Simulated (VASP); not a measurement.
These are PBE GGA, VASP's PBE PAW potentials (set 64) (plane waves; VASP) values and carry that method's errors.

Input for VASP

**INCAR**
```
ALGO=Normal
EDIFF=1E-6
ENCUT=500
GGA=PE
ISMEAR=0
LASPH=.TRUE.
LCHARG=.TRUE.
LMAXMIX=4
LREAL=.FALSE.
LWAVE=.FALSE.
NELM=100
PREC=Accurate
SIGMA=0.05
SYSTEM=ScF3
```

### POSCAR
```
ScF3
1
    4.0683452323     0.0000000000     0.0000000000
   -0.0000000000     4.0683452323    -0.0000000000
    0.0000000000     0.0000000000     4.0683452323
Sc F
1 3
Direct
  0.0000000000   0.0000000000   0.0000000000
  0.5000000000   0.0000000000   0.0000000000
  0.0000000000   0.5000000000   0.0000000000
  0.0000000000   0.0000000000   0.5000000000
```

### KPOINTS
```
Automatic
0
G
5 5 5
```

POTCAR, in this order: Sc_sv F (PBE.64 set). Program: vasp_std.

The resulting files:

**OSZICAR**
```
       N       E                     dE             d eps       ncg     rms          rms(c)
DAV:   1     0.458616686158E+03    0.45862E+03   -0.15362E+04   400   0.158E+03
DAV:   2     0.226352814733E+02   -0.43598E+03   -0.42620E+03   536   0.501E+02
DAV:   3    -0.309989322698E+02   -0.53634E+02   -0.52529E+02   616   0.189E+02
DAV:   4    -0.323487579148E+02   -0.13498E+01   -0.13479E+01   560   0.292E+01
DAV:   5    -0.323634231396E+02   -0.14665E-01   -0.14640E-01   496   0.291E+00    0.161E+01
DAV:   6    -0.275686272697E+02    0.47948E+01   -0.18997E+01   584   0.558E+01    0.675E+00
DAV:   7    -0.275842677365E+02   -0.15640E-01   -0.16687E+00   548   0.103E+01    0.395E+00
DAV:   8    -0.275727739069E+02    0.11494E-01   -0.57882E-01   464   0.644E+00    0.116E+00
DAV:   9    -0.275480293881E+02    0.24745E-01   -0.13719E-01   608   0.361E+00    0.247E-01
DAV:  10    -0.275526369183E+02   -0.46075E-02   -0.27627E-02   596   0.262E+00    0.469E-01
DAV:  11    -0.275489095876E+02    0.37273E-02   -0.22481E-02   596   0.200E+00    0.113E-01
DAV:  12    -0.275488061868E+02    0.10340E-03   -0.81668E-04   604   0.408E-01    0.213E-02
DAV:  13    -0.275487969751E+02    0.92117E-05   -0.12342E-04   616   0.120E-01    0.128E-02
DAV:  14    -0.275487942925E+02    0.26826E-05   -0.18052E-05   600   0.474E-02    0.395E-03
DAV:  15    -0.275487946266E+02   -0.33408E-06   -0.55196E-07   292   0.819E-03
   1 F= -.27548795E+02 E0= -.27548795E+02  d E =-.126350E-19
```

### OUTCAR
```
------------------------ aborting loop because EDIFF is reached ----------------------------------------
  FORCE on cell =-STRESS in cart. coord.  units (eV):
  Direction    XX          YY          ZZ          XY          YZ          ZX
  --------------------------------------------------------------------------------------
  Total       -0.0438887     -0.0438887     -0.0438887     -0.0000000      0.0000000     -0.0000000
  in kB       -1.0442629     -1.0442629     -1.0442629     -0.0000000      0.0000000     -0.0000000
  external PRESSURE =      -1.0442629 kB  Pullay stress =       0.0000000 kB
  volume of cell :       67.34
      direct lattice vectors                 reciprocal lattice vectors
     4.068345232  0.000000000  0.000000000     0.245800182  0.000000000  0.000000000
     0.000000000  4.068345232  0.000000000     0.000000000  0.245800182  0.000000000
     0.000000000  0.000000000  4.068345232     0.000000000  0.000000000  0.245800182
 POSITION                                       TOTAL-FORCE (eV/Angst)
 -----------------------------------------------------------------------------------
      0.00000      0.00000      0.00000         0.000000      0.000000      0.000000
      2.03417      0.00000      0.00000         0.000000      0.000000      0.000000
      0.00000      2.03417      0.00000         0.000000      0.000000      0.000000
      0.00000      0.00000      2.03417         0.000000      0.000000      0.000000
 -----------------------------------------------------------------------------------
    total drift:                                0.000000      0.000000      0.000000
  FREE ENERGIE OF THE ION-ELECTRON SYSTEM (eV)
  ---------------------------------------------------
  free  energy   TOTEN  =       -27.5487946266 eV

  energy  without entropy=      -27.5487946266  energy(sigma->0) =      -27.54879463
```
(Selected blocks of OUTCAR.)

The structure comes from a measured ScF3 entry (Pm-3m) of the Crystallography Open Database, whose conditions weren't checked. It was relaxed first.
